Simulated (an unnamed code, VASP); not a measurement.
Cs2Li: VASP beside the unnamed code

```
CELL_PARAMETERS angstrom
0.00000 3.94020 3.94020
3.94020 0.00000 3.94020
3.94020 3.94020 0.00000
ATOMIC_POSITIONS crystal
Cs 0.25000 0.25000 0.25000
Cs 0.75000 0.75000 0.75000
Li 0.00000 0.00000 0.00000
```

Alike in both runs: task relaxation of cell and atoms; functional PBE; k mesh 4 × 4 × 4; occupations gaussian, width 0.1 eV; no spin polarisation.

|  | VASP | unnamed code |
| --- | --- | --- |
| version | VASP 6.6.1 | unnamed code |
| potentials or method | VASP PAW PBE potentials, release 64 (Cs_sv, Li_sv) | scalar-relativistic, plane waves, PAW |
| plane-wave cutoff (eV) | 600 | 420 |
| valence electrons in the cell | 21 | 21 |

The unnamed code gave:

* gap on the k mesh at the Fermi level, each at its own relaxed structure (eV): none
* relaxed volume (Å³/atom): 78.31
* relaxed cell length with the largest relative difference (Å): 6.926
* energy change over the relaxation (meV/atom): -502

**Question.** What did VASP give for the same quantities?

**Answer.** gap on the k mesh at the Fermi level, each at its own relaxed structure (eV): none; relaxed volume (Å³/atom): 75.08; relaxed cell length with the largest relative difference (Å): 6.829; energy change over the relaxation (meV/atom): -466.

A gap of «none» marks a metal or a gap that the smearing closes.

Caveats: the cutoff is under 1.25 times the usual one of these potentials, so pressure, stress and relaxed cells hold a basis-set (Pulay) error (VASP); the volume moved by over 15 % (VASP). Spin-orbit coupling is left out, which matters for the levels of Cs.

Run times:

|  | VASP | unnamed code |
| --- | --- | --- |
| wall time | not given | 8.4 s |
| run on | 1 core | 1 thread |
| processor | AMD EPYC 9R45 (Zen 5) | Arm Neoverse V2 |
| launch command | `mpirun -np 1 vasp_std > vasp.out` | `dft run input.yaml --threads 1 --pin off --max-ram 2048MiB --backend cpu --events-out ev --progress --plain --runs-dir out` |

Each time is that of a single run on a host shared with other jobs, which can slow it. The unnamed code's time covers its whole relaxation, of 7 steps. The unnamed code was a development build.
